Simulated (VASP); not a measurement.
OSZICAR of a VASP run on Cd$_{31}$Te$_{31}$:

OSZICAR:
```
       N       E                     dE             d eps       ncg     rms          rms(c)
DAV:   1    -0.145001672059E+03   -0.14500E+03   -0.58820E-06  1344   0.444E-03    0.357E-03
RMM:   2    -0.145001672031E+03    0.27969E-07   -0.81432E-07   801   0.171E-03    0.215E-03
RMM:   3    -0.145001672023E+03    0.75088E-08   -0.13363E-07   733   0.599E-04    0.144E-03
RMM:   4    -0.145001672032E+03   -0.86366E-08   -0.33517E-08   403   0.404E-04
   1 F= -.14500167E+03 E0= -.14498610E+03  d E =-.311505E-01  mag=     2.0000
```

**Question.** Which electronic solver shows in the log?

**Answer.** It is blocked Davidson (ALGO = Normal, or the opening steps of other solvers) and then RMM-DIIS (ALGO = Fast or VeryFast). The INCAR had ALGO = Fast.

**Question.** How was spin treated?

**Answer.** Collinear spin (ISPIN = 2): the summary line carries one mag value, 2.00 μB in the cell.

**Question.** Can the final energy be trusted as converged?

**Answer.** Self-consistency was reached. It stopped with EDIFF = 1E-6, NELM = 100 (PBE GGA, plane waves, VASP's PBE PAW potentials (set 64)). This is a single-point run with the ions held fixed, so it does not show whether the geometry is fully relaxed. The supercell is sampled at Γ alone, which is coarse: total energies, pressure and levels can be off, energies of defects by several tenths of an eV.

The cell is a supercell with a defect, built from CdTe (zinc blende): vac_Cd-vac_Te. The total moment is imposed (NUPDOWN), so this need not be the lowest spin state.
